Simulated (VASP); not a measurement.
A 71-atom supercell of ZnO (wurtzite) holds N on the O site with a neighbouring Zn vacancy in charge state +0. It is relaxed twice, with the total moment held at 1 and at 3 μB. Method: PBE GGA, VASP's PBE PAW potentials (set 64) (plane waves; VASP). Run with PREC = Normal, LREAL = Auto, ISYM = 0, EDIFF = 1E-5, 400 eV cut-off, 1×1×1 Γ-centred mesh, Gaussian smearing of 0.050 eV, potentials Zn O N.

The supercell is sampled at Γ alone, which is coarse: total energies, pressure and levels can be off, energies of defects by several tenths of an eV.

Both runs start from small equal moments on all atoms, so other arrangements of the holes' spins were not tried. PBE also tends to spread such holes over too many atoms.

Task: Which spin state lies lower in these two runs, and by how much (energies extrapolated to zero smearing)?

Result: The state with 3 μB lies lower, by 0.07 eV. So small a difference doesn't settle the true ground state: it is within what the Γ-only sampling can shift, and the 1 μB state has partly filled levels at this smearing.

The cell is a supercell with a defect, built from ZnO (wurtzite).
